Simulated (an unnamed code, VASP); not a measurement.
# InSe (InSe monolayer) in two plane-wave programs, part 2 of 2

Wanted: the spread between two codes on one cell, functional and k mesh.

VASP 6.6.1 and the unnamed code.

So far: Set-up; VASP: band structure, PBE with D3(BJ), spin-orbit coupling.

## Step 3: unnamed code: band structure, PBE with D3(BJ), spin-orbit coupling

Level of this step: the unnamed code beside VASP: Kohn-Sham DFT, plane waves, PBE with D3(BJ), spin-orbit coupling (unnamed code).

The unnamed code runs on its fully relativistic PAW (standard-fr) files.

The same cell, functional, mesh and smearing now go to the unnamed code, which takes its cutoff from its data sets.

Contents of input.yaml:

```yaml
crystal:
  lattice:
    - [4.037720448, 0.0, 0.0]
    - [-2.018860224, 3.4967684814, 0.0]
    - [0.0, 0.0, 22.0]
  atoms:
    - { symbol: In, position: [0.3333333333, 0.6666666667, 0.4366860628] }
    - { symbol: In, position: [0.3333333333, 0.6666666667, 0.5633139372] }
    - { symbol: Se, position: [0.6666666667, 0.3333333333, 0.3773759262] }
    - { symbol: Se, position: [0.6666666667, 0.3333333333, 0.6226240738] }
hamiltonian:
  xc: pbe
  pseudopotentials: { kind: paw_fr }
  dispersion: d3bj
magnetization:
  noncollinear: true
  spin_orbit: true
kpoints:
  mp_grid: { grid: [9, 9, 1] }
  band_path:
    path:
      - [0.0, 0.0, 0.0]
      - [0.03846, 0.0, 0.0]
      - [0.07692, 0.0, 0.0]
      - [0.15385, 0.0, 0.0]
      - [0.19231, 0.0, 0.0]
      - [0.26923, 0.0, 0.0]
      - [0.30769, 0.0, 0.0]
      - [0.34615, 0.0, 0.0]
      - [0.42308, 0.0, 0.0]
      - [0.46154, 0.0, 0.0]
      - [0.5, 0.0, 0.0]
      - [0.48718, 0.02564, 0.0]
      - [0.47436, 0.05128, 0.0]
      - [0.44872, 0.10256, 0.0]
      - [0.4359, 0.12821, 0.0]
      - [0.41026, 0.17949, 0.0]
      - [0.39744, 0.20513, 0.0]
      - [0.37179, 0.25641, 0.0]
      - [0.35897, 0.28205, 0.0]
      - [0.34615, 0.30769, 0.0]
      - [0.33333, 0.33333, 0.0]
      - [0.30769, 0.30769, 0.0]
      - [0.25641, 0.25641, 0.0]
      - [0.23077, 0.23077, 0.0]
      - [0.20513, 0.20513, 0.0]
      - [0.15385, 0.15385, 0.0]
      - [0.12821, 0.12821, 0.0]
      - [0.07692, 0.07692, 0.0]
      - [0.05128, 0.05128, 0.0]
      - [0.0, 0.0, 0.0]
    npoints: 1
scf:
  occupations: { method: gaussian, width: 0.03 }
  n_extra_bands: 16
efield:
  axis: 3
  dipole_correction: true
  ramp_width: 0.04
output:
  forces: true
  eigenvalues: true
  write_density: true
  write_potential: true
  elf: true
  volumetric_format: npy
```

The run is started by

```sh
> dft run input.yaml --threads 4 --pin off --max-ram 9216MiB --backend cpu --events-out ev --progress --plain --runs-dir out
```

Numbers of over 12 decimals in the logs are rounded to 6 here.

The log of the run:

```text
scf.n_extra_bands = 16 over 58 filled bands (N_el = 58.0): the run solves 74 bands
Engine: dft, x86_64-unknown-linux-gnu
Pseudopotentials: kind: paw_fr
Pseudopotential: In, paw_fr, valence charge 13, recommended cutoff 420 eV (normal), In.paw#standard-fr
Pseudopotential: Se, paw_fr, valence charge 16, recommended cutoff 420 eV (normal), Se.paw#standard-fr
Functional definition: PBE
  parameter kappa = 0.804
  parameter beta = 0.066725
  exchange = pbe_x(kappa = kappa, mu = beta*pi^2/3)
  correlation = pbe_c(beta = beta)
non-collinear run that drives no moment, with spin-orbit: no starting moment large enough to seed its density (crystal.atoms[].spin), no starting occupations that ask for one, no magnetisation constraint and no magnetic field, so the semilocal B_xc is pinned to zero
Crystal: 4 atoms, lattice volume = 310.617 Å³
Basis set: ecut = 420 eV, 6073 PW (Γ), exchange–correlation on 54×54×300 points (8 copies of the dense FFT grid, shifted against one another)
Bands: 74, of which v1, the nominal top of the filled ones, is band 58 counted from 1 (57 counted from 0)
Symmetry: 6 space group operations + 6 with time reversal
k-points: 12 of 81 (time reversal used)
Projection manifold: j_resolved (fully-relativistic pseudo-atomic orbitals)
Non-local potential: In, projectors of the file, l = 0: 2, l = 1: 4, l = 2: 4, l = 3: 4
Non-local potential: Se, projectors of the file, l = 0: 2, l = 1: 4, l = 2: 6, l = 3: 2
PAW form: soft (Blöchl's): semilocal exchange-correlation on the pseudo side does not see the compensation charge
PAW one-centre angular grid: In, 590 points (default); XC on 64 Gauss nodes
PAW one-centre angular grid: Se, 590 points (default); XC on 96 Gauss nodes
Initial density: superposition of atomic densities (neutral atoms: chi_scale 0, normalization atom)
Initial wavefunctions: pseudopotential atomic-orbital guess
Functional: x = pbe(κ = 0.804, μ = 0.219515), c = pbe(β = 0.066725)
SCF iter   1: F=—  HF=-22141.458747 eV  |F-HF|=—  |Δ(HF+E_count)|=         —  Δρ=1.84e-2  dr2=2.03e0  dr2_m=0.00e0 (ungated)  ethr=3.10e-3  |M|=0.00e0 ∫|m|=0.00e0 μB  |m|>n=0.0e0 m-floor=0.0e0 τ_xc=0.0e0  β_m=0.30  p=0.000 e·Å  D=1.33e-13 V/Å  ΔV_dip=-0.00 eV  dr2_dipole=1.63e-6  V_vac-E_F(+/−)=5.71/5.71 eV  ⟨swp⟩=9.4  Hψ=4862  notcnv=0  defer=29
efield: sawtooth ramp at fractional position 0.9800 (placed from the atoms, in the widest stretch of the axis that holds none; the zero of the levels goes with the place), width 0.0400; the density the first Hamiltonian is built on has a dipole p = 0.000 e·Å; the dipole correction subtracts the counter field D = 1.33e-13 V/Å, which shifts the + side's vacuum level by -0.00 eV against the − side's; the planar-averaged density in the ramp window peaks in size at 1.1e-5 e/Å³
preconditioner: auto → Resta (q_TF=auto, 2.063 Å⁻¹)  ε∞=1.8  [insulator: Δε(μ)=1.690 eV  Ē_g=14.199 eV  σ=0.030 eV  W_gap=1.00  n_scr=56 (ndim 8)  ℏωp=13.0 eV  f_vac=0.600  D(μ)=0.00/eV (n_scr^D=0)  ε∞_Penn≈1.8  vacuum switching on, ρ_ref=1.5e-2 e/Å³]
spin=Noncollinear: Resta preconditioning applied to the charge; magnetization (m_x, m_y, m_z) channels mix plain (no charge-response kernel on spin).
SCF iter   2: F=—  HF=-22141.046979 eV  |F-HF|=—  |Δ(HF+E_count)|=   4.12e-1  Δρ=1.11e-2  dr2=4.34e-1  dr2_m=0.00e0 (ungated)  ethr=3.10e-3  |M|=0.00e0 ∫|m|=0.00e0 μB  |m|>n=0.0e0 m-floor=0.0e0 τ_xc=0.0e0  β_m=0.40  p=0.000 e·Å  D=2.39e-4 V/Å  ΔV_dip=-0.01 eV  dr2_dipole=5.05e-6  V_vac-E_F(+/−)=5.75/5.75 eV  ⟨swp⟩=2.1  Hψ=1105  notcnv=0  defer=134
SCF iter   3: F=—  HF=-22140.982879 eV  |F-HF|=—  |Δ(HF+E_count)|=   6.41e-2  Δρ=5.78e-3  dr2=8.31e-2  dr2_m=0.00e0 (ungated)  ethr=7.48e-4  |M|=0.00e0 ∫|m|=0.00e0 μB  |m|>n=0.0e0 m-floor=0.0e0 τ_xc=0.0e0  β_m=0.50  p=-0.001 e·Å  D=-6.15e-4 V/Å  ΔV_dip=0.01 eV  dr2_dipole=3.37e-5  V_vac-E_F(+/−)=5.37/5.35 eV  ⟨swp⟩=2.1  Hψ=1016  notcnv=0  defer=134
SCF iter   4: F=—  HF=-22140.983602 eV  |F-HF|=—  |Δ(HF+E_count)|=   7.22e-4  Δρ=1.65e-3  dr2=6.36e-3  dr2_m=0.00e0 (ungated)  ethr=1.43e-4  |M|=0.00e0 ∫|m|=0.00e0 μB  |m|>n=0.0e0 m-floor=0.0e0 τ_xc=0.0e0  β_m=0.60  p=0.003 e·Å  D=2.01e-3 V/Å  ΔV_dip=-0.04 eV  dr2_dipole=3.66e-4  V_vac-E_F(+/−)=5.19/5.24 eV  ⟨swp⟩=2.2  Hψ=1040  notcnv=0  defer=134
SCF iter   5: F=—  HF=-22140.986595 eV  |F-HF|=—  |Δ(HF+E_count)|=   2.99e-3  Δρ=6.53e-4  dr2=1.25e-2  dr2_m=0.00e0 (ungated)  ethr=1.10e-5  |M|=0.00e0 ∫|m|=0.00e0 μB  |m|>n=0.0e0 m-floor=0.0e0 τ_xc=0.0e0  β_m=0.60  p=-0.013 e·Å  D=-7.73e-3 V/Å  ΔV_dip=0.17 eV  dr2_dipole=5.38e-3  V_vac-E_F(+/−)=5.27/5.10 eV  ⟨swp⟩=2.2  Hψ=1274  notcnv=0  defer=134
SCF iter   6: F=—  HF=-22140.985001 eV  |F-HF|=—  |Δ(HF+E_count)|=   1.59e-3  Δρ=2.31e-4  dr2=5.06e-4  dr2_m=0.00e0 (ungated)  ethr=1.10e-5  |M|=0.00e0 ∫|m|=0.00e0 μB  |m|>n=0.0e0 m-floor=0.0e0 τ_xc=0.0e0  β_m=0.59  p=0.002 e·Å  D=1.43e-3 V/Å  ΔV_dip=-0.03 eV  dr2_dipole=1.79e-4  V_vac-E_F(+/−)=5.16/5.20 eV  ⟨swp⟩=2.1  Hψ=945  notcnv=0  defer=134
SCF iter   7: F=—  HF=-22140.985027 eV  |F-HF|=—  |Δ(HF+E_count)|=   2.64e-5  Δρ=8.18e-5  dr2=1.98e-5  dr2_m=0.00e0 (ungated)  ethr=8.73e-7  |M|=0.00e0 ∫|m|=0.00e0 μB  |m|>n=0.0e0 m-floor=0.0e0 τ_xc=0.0e0  β_m=0.72  p=0.000 e·Å  D=9.61e-5 V/Å  ΔV_dip=-0.00 eV  dr2_dipole=7.59e-7  V_vac-E_F(+/−)=5.18/5.18 eV  ⟨swp⟩=1.8  Hψ=890  notcnv=0  defer=134
SCF iter   8: F=—  HF=-22140.985066 eV  |F-HF|=—  |Δ(HF+E_count)|=   3.82e-5  Δρ=1.88e-5  dr2=8.97e-7  dr2_m=0.00e0 (ungated)  ethr=3.42e-8  |M|=0.00e0 ∫|m|=0.00e0 μB  |m|>n=0.0e0 m-floor=0.0e0 τ_xc=0.0e0  β_m=0.75  p=-0.000 e·Å  D=-4.44e-6 V/Å  ΔV_dip=0.00 eV  dr2_dipole=4.03e-9  V_vac-E_F(+/−)=5.18/5.18 eV  ⟨swp⟩=2.0  Hψ=1333  notcnv=0  defer=134
SCF iter   9: F=-22140.985067 eV  HF=-22140.985067 eV  |F-HF|=2.54e-8  |Δ(HF+E_count)|=   1.00e-6  Δρ=3.66e-6  dr2=4.53e-8  dr2_m=0.00e0 (ungated)  ethr=1.72e-10  |M|=0.00e0 ∫|m|=0.00e0 μB  |m|>n=0.0e0 m-floor=0.0e0 τ_xc=0.0e0  p=0.000 e·Å  D=3.77e-6 V/Å  ΔV_dip=-0.00 eV  dr2_dipole=3.13e-10  V_vac-E_F(+/−)=5.18/5.18 eV  ⟨swp⟩=18.9  Hψ=8099  notcnv=0
SCF 1 converged in 9 iterations: F = -22140.985067 eV  dr2 = 4.53e-8
  greatest PAW one-centre occupation: 0.999 electrons in one spin orbital (limit 2), on the Se atom at site 2 (counted from 0), in its partial waves of l = 2
NSCF: frozen V_eff on 30 k-points
efield: sawtooth ramp at fractional position 0.9800 (kept from the solve that this one continues, or follows in the run), width 0.0400; the density the first Hamiltonian is built on has a dipole p = 0.000 e·Å; the dipole correction subtracts the counter field D = 3.77e-6 V/Å, which shifts the + side's vacuum level by -0.00 eV against the − side's; the planar-averaged density in the ramp window peaks in size at 1.1e-5 e/Å³
SCF converged after 9 iterations
Magnetization: |M| = 0.0000 μB,  M = (+0.0000, +0.0000, +0.0000) μB
Absolute magnetization: 0.0000 μB (∫|m|)
  site 0: m = (+0.0000, +0.0000, +0.0000) μB, |m| = 0.0000 μB  (R = 1.10 Å)
  site 1: m = (+0.0000, +0.0000, +0.0000) μB, |m| = 0.0000 μB  (R = 1.10 Å)
  site 2: m = (+0.0000, +0.0000, +0.0000) μB, |m| = 0.0000 μB  (R = 1.10 Å)
  site 3: m = (+0.0000, +0.0000, +0.0000) μB, |m| = 0.0000 μB  (R = 1.10 Å)
Free energy (F): -22140.985067 eV
Harris-Foulkes:  -22140.985067 eV  (|F-HF|=2.54e-8)
Internal energy: -22140.985067 eV  (E = F + TS)
E sigma→0 (E₀):  -22140.985067 eV
Fermi energy:    -0.476707 eV
Dipole field:    D = 0.000023 V/Å  (p = 0.000039 e·Å, saw-weighted, corrected)
Work function:   Φ+ = 5.1813 eV   Φ− = 5.1818 eV
Levels:          The Fermi level and band energies are counted from a zero that moves with the ramp; work functions are not
--- Per-component energies (eV) ---
  E_band       = -1361.107269
  E_kinetic    = 721.618677
  E_local      = -40855.134605  (includes V_loc(G=0)·N_el)
  E_nonlocal   = -456.445915
  E_hartree    = 19896.255700
  E_xc         = -638.178780
  E_vxc        = -393.600274  (∫ρ·V_xc dr)
  E_paw        = -12137.910929  (= ΣΔE_a)
  E_vpaw       = -170.047915  (= ΣTr[D̂ρ^β])
  E_aug_tail   = -0.001150  (compensation charges beyond the density's cutoff)
  E_efield     = 0.000000  (sawtooth field / dipole correction)
  E_vefield    = 0.000000  (∫n·V_field dr)
  E_ewald      = 11329.693840
  E_disp       = -0.881905  (pairwise vdW)
  E_smearing   = -0.000000  (= −TS)
  E_closure    = 0.000000  (closes the sum)
  Σ components = -22140.985067   (vs F -22140.985067, Δ=0.00e0)
--- Forces (eV/Å), atoms counted from 1 ---
  atom   1  In    -0.00000000    -0.00000000    -0.13834955
  atom   2  In     0.00000000    -0.00000000     0.13834879
  atom   3  Se     0.00000000     0.00000000     0.10204097
  atom   4  Se    -0.00000000     0.00000000    -0.10205011
  max |Σ_I F_I| component: 9.90e-6 eV/Å
--- Band table (eV; the first three rows and the last of 12) ---
  k-point 0: bands = [... 54 lower, -1.5149, -1.5149, -1.3053, -1.3053, 0.3239, 0.3239, 1.5306, 1.5306, ... 12 higher]
  k-point 1: bands = [... 54 lower, -1.7801, -1.7800, -1.2783, -1.2783, 0.8828, 0.8828, 2.1134, 2.1134, ... 12 higher]
  k-point 2: bands = [... 54 lower, -2.0954, -2.0954, -1.3275, -1.3275, 1.4206, 1.4206, 1.8083, 1.8083, ... 12 higher]
  k-point 11: bands = [... 54 lower, -2.5722, -2.5136, -2.4242, -2.3312, 1.2500, 1.2741, 1.7146, 1.8529, ... 12 higher]
```

Wall time 41 s (4 threads of AMD EPYC 7B13 (Zen 3), shared host); peak memory 2.1 GiB.

## Step 4: Side by side

Known differences besides the PAW data sets themselves: spin-orbit coupling enters by fully relativistic files in the unnamed code and inside the spheres in VASP; the data sets hold 58 valence electrons in the unnamed code (fully relativistic PAW (standard-fr) files) and 18 in VASP; the cutoff is 420 eV in the unnamed code and 350 eV in VASP (PREC = Normal). Total energies have different zeros and are not compared.

Both answers:

```csv
quantity,unnamed code,VASP,difference
gap over the path points (eV),1.596,1.603,-0.007
```

Levels at points of the path, from each program's valence-band top (eV; 8 filled, then empty):

| k (reciprocal lattice) | unnamed code | VASP |
| --- | --- | --- |
| 0.000 0.000 0.000 | -0.60 -0.60 -0.32 -0.32 -0.24 -0.24 -0.03 -0.03 1.60 1.60 2.80 2.80 4.82 4.82 | -0.61 -0.61 -0.33 -0.33 -0.26 -0.26 -0.04 -0.04 1.60 1.60 2.81 2.81 4.84 4.84 |
| 0.038 0.000 0.000 | -0.62 -0.62 -0.38 -0.38 -0.30 -0.30 -0.03 -0.03 1.69 1.69 2.90 2.90 4.77 4.77 | -0.64 -0.64 -0.39 -0.39 -0.32 -0.32 -0.03 -0.03 1.70 1.70 2.90 2.90 4.79 4.79 |
| 0.077 0.000 0.000 | -0.78 -0.78 -0.49 -0.49 -0.41 -0.41 -0.01 -0.01 1.92 1.92 3.13 3.13 4.59 4.59 | -0.79 -0.79 -0.51 -0.51 -0.43 -0.43 -0.01 -0.01 1.93 1.93 3.14 3.14 4.61 4.61 |
| 0.154 0.000 0.000 | -1.31 -1.31 -0.71 -0.71 -0.62 -0.62 -0.01 -0.01 2.43 2.43 3.50 3.50 4.29 4.29 | -1.34 -1.34 -0.72 -0.72 -0.64 -0.64 -0.01 -0.01 2.44 2.44 3.51 3.51 4.30 4.30 |
| 0.192 0.000 0.000 | -1.54 -1.54 -0.83 -0.83 -0.73 -0.73 -0.03 -0.03 2.61 2.61 3.30 3.30 4.50 4.50 | -1.56 -1.56 -0.85 -0.85 -0.75 -0.75 -0.02 -0.02 2.62 2.62 3.30 3.30 4.51 4.51 |
| 0.269 0.000 0.000 | -1.73 -1.73 -1.08 -1.08 -0.96 -0.96 -0.14 -0.14 2.71 2.71 2.77 2.77 4.72 4.72 | -1.74 -1.74 -1.09 -1.09 -0.97 -0.97 -0.14 -0.14 2.73 2.73 2.77 2.77 4.73 4.73 |
| 0.308 0.000 0.000 | -1.73 -1.73 -1.19 -1.19 -1.06 -1.06 -0.26 -0.26 2.57 2.57 2.67 2.67 4.59 4.59 | -1.74 -1.74 -1.20 -1.20 -1.08 -1.08 -0.26 -0.26 2.57 2.57 2.68 2.68 4.60 4.60 |
| 0.346 0.000 0.000 | -1.70 -1.70 -1.28 -1.28 -1.15 -1.15 -0.42 -0.42 2.44 2.44 2.57 2.57 4.47 4.47 | -1.71 -1.71 -1.29 -1.29 -1.17 -1.17 -0.41 -0.41 2.43 2.43 2.59 2.59 4.47 4.47 |
| 0.423 0.000 0.000 | -1.63 -1.63 -1.40 -1.40 -1.28 -1.28 -0.76 -0.76 2.30 2.30 2.39 2.39 4.27 4.27 | -1.63 -1.63 -1.41 -1.41 -1.30 -1.30 -0.75 -0.75 2.30 2.30 2.41 2.41 4.28 4.28 |
| 0.462 0.000 0.000 | -1.62 -1.62 -1.42 -1.42 -1.32 -1.32 -0.88 -0.88 2.27 2.27 2.35 2.35 4.22 4.22 | -1.62 -1.62 -1.42 -1.42 -1.33 -1.33 -0.88 -0.88 2.27 2.27 2.36 2.36 4.22 4.22 |

At this near-relaxed geometry the largest component of a force difference is 141 meV/Å. Among the levels compared (up to four filled and three empty ones at each point), filled levels agree within 31 meV and empty ones within 32 meV.

## Step 5: Further runs

The difference is large enough to ask for its cause, so further runs change the set-up of one program at a time, as the table lists.

```
                                        run  r.m.s. force difference (meV/Å)
                                   as above                               71
   unnamed's larger PAW set (cutoff 620 eV)                               71
norm-conserving potentials (cutoff 1170 eV)                               65
```

Wall times of the further runs, in the table's order: the unnamed code 1.8 min and the unnamed code 2.5 min, on 4 threads of AMD EPYC 7B13 (Zen 3), shared host.

## Step 6: Summary of results

```
r.m.s. force difference (band structure, PBE with D3(BJ), spin-orbit coupling) : 71 meV/Å
```

The r.m.s. force difference is 71 meV/Å (band structure, PBE with D3(BJ), spin-orbit coupling), beyond the 12 meV/Å picked in this series as the mark of a large difference. For band structure, PBE with D3(BJ), spin-orbit coupling: no further run halves the r.m.s. force difference; only the unnamed code's side was varied, and the unnamed code's runs with other potentials lie closer to each other than to VASP, which for this quantity points to VASP's side; this was not tested here. 6 further runs on this material are not shown. How closely two codes agree says nothing of how well the functional describes the real material.

[Lines on the potential files, build, host, timing and source positions are cut from VASP's logs without a mark.]

[Logs are printed without paths, hosts, clocks, repeated set-up lines and the standing remarks that a program may print on its own settings, such as how far it seeks lower states.]

[Hosts, paths, dates, database ids (printed as entryN), source tags and the programs' standing remarks are cut or masked in the printed files.]
